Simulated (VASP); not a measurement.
## How U changes SiNi2

What does DFT+U do to SiNi2? The start is a cell from a database of measured crystal structures.

Calculated with VASP 6.6.1; PBEsol, spin-polarised from a ferromagnetic start; plane waves and PAW (Ni, Si), in the first sound run; inputs show where later runs differ.

## (1) Set-up

The structure is hexagonal, space group P6_3/mmc (No. 194). Conventional cell: a = 3.836 Å, b = 3.836 Å, c = 4.948 Å, α = 90.00°, β = 90.00°, γ = 120.00°. Ni has 5 Si at 2.21 to 2.47 Å and 6 Ni at 2.54 Å nearest. Nearest to Ni lie 8 Ni at 2.47 to 2.54 Å and 6 Si at 2.54 Å. Si has 11 Ni at 2.21 to 2.54 Å nearest. Farther neighbours are not listed.

Structure file:

```
Ni Si
1.0
     3.83600    0.00000    0.00000
    -1.91800    3.32207    0.00000
     0.00000    0.00000    4.94800
Ni Si
4 2
Direct
  0.66667 0.33333 0.75000
  0.33333 0.66667 0.25000
  0.00000 0.00000 0.50000
  0.00000 0.00000 0.00000
  0.66667 0.33333 0.25000
  0.33333 0.66667 0.75000
```

## (2) Series over U, start order fm, U 0

U penalises partly filled orbitals; repeating the run over U shows how far moments and gap depend on it.

INCAR

```
SYSTEM = SiNi2
PREC = Accurate
ENCUT = 350
EDIFF = 1E-06
NELM = 150
ISMEAR = 0
SIGMA = 0.1
LREAL = .FALSE.
ALGO = Normal
GGA = PS
NBANDS = 38
ISPIN = 2
MAGMOM = 1 1 1 1 0 0
LMAXMIX = 4
LORBIT = 11
LWAVE = .FALSE.
LCHARG = .FALSE.
KPAR = 2
AMIX = 0.2
BMIX = 1E-04
AMIX_MAG = 0.8
BMIX_MAG = 1E-04
NEDOS = 1200
LASPH = .TRUE.
```

POSCAR

```
SiNi2
1.0
    3.8360000000      0.0000000000      0.0000000000
   -1.9180000000      3.3220734489      0.0000000000
    0.0000000000      0.0000000000      4.9480000000
Ni Si
4 2
Direct
    0.6666666667      0.3333333333      0.7500000000
    0.3333333333      0.6666666667      0.2500000000
    0.0000000000      0.0000000000      0.5000000000
    0.0000000000      0.0000000000      0.0000000000
    0.6666666667      0.3333333333      0.2500000000
    0.3333333333      0.6666666667      0.7500000000
```

KPOINTS

```
Automatic mesh
0
Gamma
5 5 4
0 0 0
```

The projector-augmented-wave data sets are Ni and Si (PBE family, release 64).

On the command line:

```console
$ mpirun -np 2 vasp_std
```

Log:

```text
[banner, memory and clock lines left out]
running    2 mpi-ranks, on    1 nodes
 distrk:  each k-point on    1 cores,    2 groups
 distr:  one band on    1 cores,    1 groups

 POSCAR found type information on POSCAR NiSi
 POSCAR found :  2 types and       6 ions
|                                                                             |
|               ----> ADVICE to this user running VASP <----                  |
|                                                                             |
|     You enforced a specific xc type in the INCAR file but a different       |
|     [... a line on the potential file left out ...]
|     I HOPE YOU KNOW WHAT YOU ARE DOING!                                     |
|                                                                             |

 LDA part: xc-table for (Slater+PW92), standard interpolation
 POSCAR, INCAR and KPOINTS ok, starting setup
 FFT: planning ... GRIDC
 FFT: planning ... GRID_SOFT
 FFT: planning ... GRID
 WAVECAR not read
 entering main loop
       N       E                     dE             d eps       ncg     rms          rms(c)
DAV:   1     0.271692455471E+03    0.27169E+03   -0.15320E+04  2288   0.121E+03
DAV:   2    -0.238709836121E+02   -0.29556E+03   -0.27419E+03  2298   0.288E+02
DAV:   3    -0.445120145993E+02   -0.20641E+02   -0.19498E+02  2556   0.926E+01
DAV:   4    -0.449847828442E+02   -0.47277E+00   -0.47138E+00  2552   0.140E+01
DAV:   5    -0.449998384598E+02   -0.15056E-01   -0.15053E-01  2724   0.218E+00    0.269E+01
DAV:   6    -0.399918388272E+02    0.50080E+01   -0.15576E+01  2776   0.634E+01    0.132E+01
DAV:   7    -0.401130686158E+02   -0.12123E+00   -0.43105E+00  2872   0.518E+01    0.113E+01
DAV:   8    -0.396934695981E+02    0.41960E+00   -0.10692E+00  2776   0.285E+01    0.721E+00
DAV:   9    -0.395842377116E+02    0.10923E+00   -0.32929E-01  3100   0.710E+00    0.334E+00
DAV:  10    -0.395532781450E+02    0.30960E-01   -0.78403E-02  2858   0.343E+00    0.151E+00
DAV:  11    -0.395567786920E+02   -0.35005E-02   -0.73158E-03  3046   0.110E+00    0.629E-01
DAV:  12    -0.395567888020E+02   -0.10110E-04   -0.20178E-03  2812   0.690E-01    0.308E-01
DAV:  13    -0.395566352124E+02    0.15359E-03   -0.54569E-04  3168   0.362E-01    0.131E-01
DAV:  14    -0.395566648885E+02   -0.29676E-04   -0.17311E-04  2978   0.130E-01    0.516E-02
DAV:  15    -0.395566700629E+02   -0.51743E-05   -0.24687E-05  2932   0.806E-02    0.275E-02
DAV:  16    -0.395566685213E+02    0.15416E-05   -0.12734E-05  2900   0.497E-02    0.663E-03
DAV:  17    -0.395566689364E+02   -0.41519E-06   -0.17800E-06  1556   0.147E-02
   1 F= -.39556669E+02 E0= -.39549818E+02  d E =-.137026E-01  mag=    -0.0001
```

Wall time 44 s (2 MPI ranks of AMD EPYC 7R43, shared host); peak memory 0.28 GiB.

The logs omit lines about the potential files and the build; timing stands in the text.

From OUTCAR (step 2):

```text
ion  position               nearest neighbor table
   1  0.667  0.333  0.750-   6 2.21   6 2.21   6 2.21   5 2.47   5 2.47   3 2.54   4 2.54   3 2.54
                             4 2.54   3 2.54   4 2.54
   2  0.333  0.667  0.250-   5 2.21   5 2.21   5 2.21   6 2.47   6 2.47   3 2.54   4 2.54   4 2.54
                             3 2.54   4 2.54   3 2.54
   3  0.000  0.000  0.500-   4 2.47   4 2.47   1 2.54   5 2.54   6 2.54   2 2.54   2 2.54   6 2.54
                             1 2.54   5 2.54   1 2.54   5 2.54   2 2.54   6 2.54
   4  0.000  0.000  0.000-   3 2.47   3 2.47   1 2.54   5 2.54   6 2.54   2 2.54   2 2.54   6 2.54
                             1 2.54   5 2.54   1 2.54   5 2.54   2 2.54   6 2.54
   5  0.667  0.333  0.250-   2 2.21   2 2.21   2 2.21   1 2.47   1 2.47   3 2.54   4 2.54   3 2.54
                             4 2.54   3 2.54   4 2.54
   6  0.333  0.667  0.750-   1 2.21   1 2.21   1 2.21   2 2.47   2 2.47   3 2.54   4 2.54   4 2.54
                             3 2.54   4 2.54   3 2.54

  LATTYP: Found a hexagonal cell.
 ALAT       =     3.8360000000
 C/A-ratio  =     1.2898852972

 Subroutine GETGRP returns: Found 24 space group operations
 (whereof 12 operations were pure point group operations)

The static configuration has the point symmetry D_3d.
 The point group associated with its full space group is D_6h.

 Found     15 irreducible k-points:

   k-points           NKPTS =     15   k-points in BZ     NKDIM =     15   number of bands    NBANDS=     38

   dimension x,y,z NGX =    24 NGY =   24 NGZ =   30
   dimension x,y,z NGXF=    48 NGYF=   48 NGZF=   60

   ENCUT  =  350.0 eV  25.72 Ry    5.07 a.u.   5.85  5.85  7.55*2*pi/ulx,y,z

   NELECT =      48.0000    total number of electrons

 k-points in reciprocal lattice and weights: Automatic mesh
   0.00000000  0.00000000  0.00000000       0.010
   0.20000000 -0.00000000  0.00000000       0.060
   0.40000000  0.00000000  0.00000000       0.060
   0.20000000  0.20000000  0.00000000       0.060
   0.40000000  0.20000000  0.00000000       0.060
   0.00000000  0.00000000  0.25000000       0.020
   0.20000000 -0.00000000  0.25000000       0.120
   0.40000000  0.00000000  0.25000000       0.120
   0.20000000  0.20000000  0.25000000       0.120
[...]
0.20000000  0.20000000  0.50000000       0.060
   0.40000000  0.20000000  0.50000000       0.060

 average (electrostatic) potential at core
       1 -79.9529       2 -79.9529       3 -79.6877       4 -79.6877       5 -77.8988
       6 -77.8988

 E-fermi :  11.5924

 spin component 1
 k-point     1 :       0.0000    0.0000    0.0000
  band No.  band energies     occupation
    ...
     18      10.1571      1.00000
     19      10.1571      1.00000
     20      10.2613      1.00000
     21      10.9291      1.00000
     22      10.9291      1.00000
     23      11.6851      0.09508
     24      14.4252      0.00000
     25      14.4252      0.00000
     26      14.4865      0.00000
     27      14.5621      0.00000
    ...

 k-point     2 :       0.2000   -0.0000    0.0000
  band No.  band energies     occupation
    ...
     20      10.3322      1.00000
     21      10.7396      1.00000
     22      10.8781      1.00000
     23      11.5259      0.82676
     24      11.5344      0.79388
     25      12.0426      0.00000
     26      14.2461      0.00000
     27      14.6168      0.00000
     28      14.9647      0.00000
     29      15.5965      0.00000
    ...

 k-point     3 :       0.4000    0.0000    0.0000
  band No.  band energies     occupation
    ...
     21      10.3234      1.00000
     22      10.3771      1.00000
     23      10.5708      1.00000
     24      10.8619      1.00000
     25      11.1185      1.00000
     26      13.0112      0.00000
     27      13.6409      0.00000
     28      14.7158      0.00000
     29      15.4016      0.00000
     30      17.6792      0.00000
    ...

 k-point     4 :       0.2000    0.2000    0.0000
  band No.  band energies     occupation
    ...
     21      10.3652      1.00000
     22      10.4732      1.00000
     23      10.6194      1.00000
     24      10.9127      1.00000
     25      11.4390      0.98499
     26      13.7180      0.00000
     27      13.8958      0.00000
     28      13.9892      0.00000
     29      16.5395      0.00000
     30      16.7153      0.00000
    ...

 k-point     5 :       0.4000    0.2000    0.0000
  band No.  band energies     occupation
    ...
     21      10.1159      1.00000
     22      10.2197      1.00000
     23      10.2839      1.00000
     24      10.9879      1.00000
     25      11.4725      0.95501
     26      12.8694      0.00000
     27      12.9230      0.00000
     28      13.8143      0.00000
     29      16.2598      0.00000
     30      16.5351      0.00000
    ...

 k-point     6 :       0.0000    0.0000    0.2500
  band No.  band energies     occupation
    ...
     18      10.1568      1.00000
     19      10.1568      1.00000
     20      10.2747      1.00000
     21      10.7378      1.00000
     22      10.7378      1.00000
     23      12.3566      0.00000
     24      14.4591      0.00000
     25      14.5395      0.00000
     26      14.6596      0.00000
     27      14.6596      0.00000
    ...

  Total        1.6622385      1.6622385     -0.2024868      0.0000000      0.0000000      0.0000000
  in kB       42.2363520     42.2363520     -5.1450518      0.0000000      0.0000000      0.0000000
  external PRESSURE =      26.4425508 kB  Pullay stress =       0.0000000 kB

  energy-cutoff  :      350.00
  volume of cell :       63.05
      direct lattice vectors                 reciprocal lattice vectors
     3.836000000  0.000000000  0.000000000     0.260688217  0.150508412  0.000000000
    -1.918000000  3.322073449  0.000000000     0.000000000  0.301016824  0.000000000
     0.000000000  0.000000000  4.948000000     0.000000000  0.000000000  0.202101859

 POSITION                                       TOTAL-FORCE (eV/Angst)
 -----------------------------------------------------------------------------------
      1.91800      1.10736      3.71100        -0.000000     -0.000000      0.000000
     -0.00000      2.21472      1.23700        -0.000000     -0.000000      0.000000
      0.00000      0.00000      2.47400        -0.000000     -0.000000      0.000000
      0.00000      0.00000      0.00000        -0.000000     -0.000000      0.000000
      1.91800      1.10736      1.23700         0.000000      0.000000      0.000000
     -0.00000      2.21472      3.71100         0.000000     -0.000000      0.000000
 -----------------------------------------------------------------------------------
    total drift:                                0.000000     -0.000000      0.000000

  FREE ENERGIE OF THE ION-ELECTRON SYSTEM (eV)
  ---------------------------------------------------
  free  energy   TOTEN  =       -39.5566689364 eV

  energy  without entropy=      -39.5429663088  energy(sigma->0) =      -39.54981762

 total charge
# of ion       s       p       d       tot
------------------------------------------
    1        0.533   0.661   8.537   9.731
    2        0.533   0.661   8.537   9.731
    3        0.450   0.579   8.444   9.473
    4        0.450   0.579   8.444   9.473
    5        0.723   0.894   0.000   1.617
    6        0.723   0.894   0.000   1.617
--------------------------------------------------
tot          3.411   4.269  33.962  41.642

 magnetization (x)
# of ion       s       p       d       tot
------------------------------------------
    1        0.000   0.000  -0.000  -0.000
    2        0.000   0.000  -0.000  -0.000
    3        0.000   0.000  -0.000  -0.000
    4        0.000   0.000  -0.000  -0.000
    5       -0.000   0.000   0.000   0.000
    6       -0.000   0.000   0.000   0.000
--------------------------------------------------
tot          0.000   0.000  -0.000  -0.000

[... 6 further parts left out ...]
```

The k-mesh is coarse for a metal. The PAW data sets were made with PBE, which is usual practice but a small mismatch for other functionals.

Numbers from this step:

* electronic cycles: 17
* electrons: 48
* free energy (TOTEN): -39.56 eV
* energy at zero smearing: -39.55 eV
* Fermi energy: 11.59 eV
* labelled metallic, from the levels on this mesh: yes

The spin moment in the PAW sphere vanishes on all atoms.

Energy at zero smearing: -39.54982 eV.

## (3) Series over U, start order AFM, U 0

This step: PBEsol, spin-polarised from an antiferromagnetic start; plane waves and PAW (Ni, Si) (VASP 6.6.1).

INCAR, as its differences from that of step 2:

```diff
@@ -12,3 +12,3 @@
 ISPIN = 2
-MAGMOM = 1 1 1 1 0 0
+MAGMOM = 1 -1 1 -1 0 0
 LMAXMIX = 4
```

POSCAR is that of step 2.

KPOINTS is that of step 2.

On the command line:

```console
$ mpirun -np 2 vasp_std
```

Log:

```text
[banner, memory and clock lines left out]
running    2 mpi-ranks, on    1 nodes
 distrk:  each k-point on    1 cores,    2 groups
 distr:  one band on    1 cores,    1 groups

 POSCAR found type information on POSCAR NiSi
 POSCAR found :  2 types and       6 ions
 [... a notice as in an earlier step ...]

 LDA part: xc-table for (Slater+PW92), standard interpolation
 POSCAR, INCAR and KPOINTS ok, starting setup
 FFT: planning ... GRIDC
 FFT: planning ... GRID_SOFT
 FFT: planning ... GRID
 WAVECAR not read
 entering main loop
       N       E                     dE             d eps       ncg     rms          rms(c)
DAV:   1     0.270627674835E+03    0.27063E+03   -0.15125E+04  2304   0.121E+03
DAV:   2    -0.239786500964E+02   -0.29461E+03   -0.27265E+03  2310   0.287E+02
DAV:   3    -0.445056373421E+02   -0.20527E+02   -0.19428E+02  2550   0.927E+01
DAV:   4    -0.449727213247E+02   -0.46708E+00   -0.46570E+00  2554   0.140E+01
DAV:   5    -0.449876762447E+02   -0.14955E-01   -0.14953E-01  2728   0.218E+00    0.270E+01
DAV:   6    -0.400574706099E+02    0.49302E+01   -0.15311E+01  2778   0.637E+01    0.130E+01
DAV:   7    -0.401744141997E+02   -0.11694E+00   -0.45829E+00  2866   0.563E+01    0.115E+01
DAV:   8    -0.396947461522E+02    0.47967E+00   -0.11801E+00  2786   0.294E+01    0.706E+00
DAV:   9    -0.395848278425E+02    0.10992E+00   -0.34849E-01  3216   0.883E+00    0.335E+00
DAV:  10    -0.395535929283E+02    0.31235E-01   -0.81645E-02  2826   0.331E+00    0.150E+00
DAV:  11    -0.395567874688E+02   -0.31945E-02   -0.11960E-02  2970   0.263E+00    0.577E-01
DAV:  12    -0.395568787988E+02   -0.91330E-04   -0.34134E-03  2554   0.635E-01    0.302E-01
DAV:  13    -0.395566520282E+02    0.22677E-03   -0.52002E-04  2952   0.348E-01    0.161E-01
DAV:  14    -0.395566777503E+02   -0.25722E-04   -0.20662E-04  3226   0.164E-01    0.414E-02
DAV:  15    -0.395566748085E+02    0.29417E-05   -0.47585E-05  2746   0.152E-01    0.250E-02
DAV:  16    -0.395566695086E+02    0.52999E-05   -0.14926E-05  2778   0.588E-02    0.863E-03
DAV:  17    -0.395566691907E+02    0.31799E-06   -0.13370E-06  1518   0.182E-02
   1 F= -.39556669E+02 E0= -.39549818E+02  d E =-.137024E-01  mag=     0.0000
```

Elapsed: 54 s, on 2 MPI ranks; peak memory 0.28 GiB.

OUTCAR, selected parts (step 3):

```text
 Found     15 irreducible k-points:

   NELECT =      48.0000    total number of electrons

 E-fermi :  11.5924

 spin component 1
 k-point     1 :       0.0000    0.0000    0.0000
  band No.  band energies     occupation
    ...
     18      10.1570      1.00000
     19      10.1570      1.00000
     20      10.2613      1.00000
     21      10.9291      1.00000
     22      10.9291      1.00000
     23      11.6850      0.09515
     24      14.4252      0.00000
     25      14.4252      0.00000
     26      14.4866      0.00000
     27      14.5621      0.00000
    ...

 k-point     2 :       0.2000   -0.0000    0.0000
  band No.  band energies     occupation
    ...
     20      10.3322      1.00000
     21      10.7395      1.00000
     22      10.8781      1.00000
     23      11.5258      0.82686
     24      11.5345      0.79380
     25      12.0427      0.00000
     26      14.2462      0.00000
     27      14.6169      0.00000
     28      14.9647      0.00000
     29      15.5965      0.00000
    ...

 k-point     3 :       0.4000    0.0000    0.0000
  band No.  band energies     occupation
    ...
     21      10.3234      1.00000
     22      10.3771      1.00000
     23      10.5707      1.00000
     24      10.8619      1.00000
     25      11.1184      1.00000
     26      13.0112      0.00000
     27      13.6409      0.00000
     28      14.7159      0.00000
     29      15.4017      0.00000
     30      17.6793      0.00000
    ...

 k-point     4 :       0.2000    0.2000    0.0000
  band No.  band energies     occupation
    ...
     21      10.3652      1.00000
     22      10.4731      1.00000
     23      10.6194      1.00000
     24      10.9126      1.00000
     25      11.4390      0.98500
     26      13.7181      0.00000
     27      13.8958      0.00000
     28      13.9892      0.00000
     29      16.5395      0.00000
     30      16.7154      0.00000
    ...

  Total        1.6587059      1.6587059     -0.2076307      0.0000000      0.0000000      0.0000000
  in kB       42.1465897     42.1465897     -5.2757560      0.0000000      0.0000000      0.0000000
  external PRESSURE =      26.3391411 kB  Pullay stress =       0.0000000 kB

 POSITION                                       TOTAL-FORCE (eV/Angst)
 -----------------------------------------------------------------------------------
      1.91800      1.10736      3.71100         0.000000     -0.000000     -0.000014
     -0.00000      2.21472      1.23700         0.000000      0.000000     -0.000014
      0.00000      0.00000      2.47400         0.000000     -0.000000      0.000012
      0.00000      0.00000      0.00000         0.000000      0.000000      0.000012
      1.91800      1.10736      1.23700        -0.000000      0.000000      0.000002
     -0.00000      2.21472      3.71100         0.000000      0.000000      0.000002
 -----------------------------------------------------------------------------------
    total drift:                                0.000000     -0.000000     -0.000015

  FREE ENERGIE OF THE ION-ELECTRON SYSTEM (eV)
  ---------------------------------------------------
  free  energy   TOTEN  =       -39.5566691907 eV

  energy  without entropy=      -39.5429667495  energy(sigma->0) =      -39.54981797

 magnetization (x)
# of ion       s       p       d       tot
------------------------------------------
    1        0.000   0.000   0.000   0.000
    2       -0.000  -0.000  -0.000  -0.000
    3        0.000   0.000  -0.000  -0.000
    4       -0.000  -0.000   0.000   0.000
    5       -0.000  -0.000   0.000  -0.000
    6        0.000   0.000   0.000   0.000
--------------------------------------------------
tot          0.000   0.000   0.000   0.000

[... 10 parts as in an earlier step ...]

[... 4 further parts left out ...]
```

Energy at zero smearing: -39.54982 eV.

The run ends at a pressure of 2.63 GPa.

(Continued in part 2 of 3.)

[Lines on the potential files, build, host, timing and source positions are cut from VASP's logs without a mark.]

[Logs are printed without paths, hosts, clocks, repeated set-up lines and the standing remarks that a program may print on its own settings, such as how far it seeks lower states.]

[Hosts, paths, dates, database ids (printed as entryN), source tags and the programs' standing remarks are cut or masked in the printed files.]

[In band tables of VASP the shares of atoms and orbitals are scaled to a sum of 1 inside the atoms' spheres.]

[Runs that stopped without an error message from VASP are left out.]
